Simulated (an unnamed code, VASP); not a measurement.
# Nb2CCl2 in VASP and in the unnamed code

The input INCAR:

```
SYSTEM = Nb2CCl2
  PREC = Accurate
  ENCUT = 520
  EDIFF = 1E-7
  ISMEAR = 0
  SIGMA = 0.1
  LREAL = .False.
  LASPH = .True.
  NELM = 100
  ALGO = Fast
  ISIF = 2
  LWAVE = .False.
  LCHARG = .True.
  LDIPOL = .True.
  IDIPOL = 3
  DIPOL = 0.5 0.5 0.474
  GGA = PE
  IVDW = 12
  LELF = .True.
  LVHAR = .True.
  LVACPOTAV = .True.
  NBANDS = 30
```

KPOINTS

```
regular mesh
0
Gamma
  12 12 1
  0 0 0
```

File POSCAR:

```
Nb2CCl2
1.0
    3.3580000000      0.0000000000      0.0000000000
   -1.6790000000      2.9081133059      0.0000000000
    0.0000000000      0.0000000000     35.8890763664
Nb C Cl
2 1 2
Direct
    0.3333333333      0.6666666667      0.5038438260
    0.6666666667      0.3333333333      0.4435196462
    0.0000000000      0.0000000000      0.4736817361
    0.6666666667      0.3333333333      0.5539429267
    0.3333333333      0.6666666667      0.3934205455
```

Input for the unnamed code:

```yaml
crystal:
  lattice:
    - [3.358, 0.0, 0.0]
    - [-1.679, 2.9081133059, 0.0]
    - [0.0, 0.0, 35.8890763664]
  atoms:
    - { symbol: Nb, position: [0.3333333333, 0.6666666667, 0.503843826] }
    - { symbol: Nb, position: [0.6666666667, 0.3333333333, 0.4435196462] }
    - { symbol: C, position: [0.0, 0.0, 0.4736817361] }
    - { symbol: Cl, position: [0.6666666667, 0.3333333333, 0.5539429267] }
    - { symbol: Cl, position: [0.3333333333, 0.6666666667, 0.3934205455] }
  periodic: [true, true, false]
basis:
  ecutwfc: 420
kpoints:
  mp_grid: { grid: [12, 12, 1] }
hamiltonian:
  xc: pbe
  dispersion: d3bj
scf:
  occupations: { method: gaussian, width: 0.1 }
output:
  forces: true
  stress: true
  eigenvalues: true
```

Alike in both runs: task single point; functional PBE; dispersion D3(BJ); k mesh 12 × 12 × 1; occupations gaussian, width 0.1 eV; no spin polarisation.

|  | VASP | unnamed code |
| --- | --- | --- |
| version | VASP 6.6.1 | unnamed code |
| potentials or method | VASP PAW PBE potentials, release 64 (Nb_sv, C, Cl) | scalar-relativistic, plane waves, PAW |
| plane-wave cutoff (eV) | 520 | 420 |
| valence electrons in the cell | 44 | 44 |

|  | VASP | unnamed code | unnamed code less VASP |
| --- | --- | --- | --- |
| gap on the k mesh at the Fermi level (eV) | none | none | - |
| rms of the force components (eV/Å) | 0.187 | 0.179 | -0.0073 |
| work function, face that differs most (eV) | 4.17 | 4.19 | +0.019 |

Atom by atom the forces differ by 0.007 eV/Å (rms over components). A gap of «none» marks a metal or a gap that the smearing closes. With one functional, cell and mesh, what is left measures potentials, basis and numerics.

How long it took:

|  | VASP | unnamed code |
| --- | --- | --- |
| wall time | not given | 13 s |
| run on | 1 core | 1 thread |
| processor | Intel Xeon Platinum 8488C (Sapphire Rapids) | Arm Neoverse V1 |
| launch command | `mpirun -np 1 vasp_std > vasp.out` | `dft run input.yaml --threads 1 --pin off --max-ram 3072MiB --backend cpu --events-out ev --progress --plain --runs-dir out` |

Each time is that of a single run on a host shared with other jobs, which can slow it. A time includes anything else that the run computed. The unnamed code was a development build. These times show the scale of the cost.
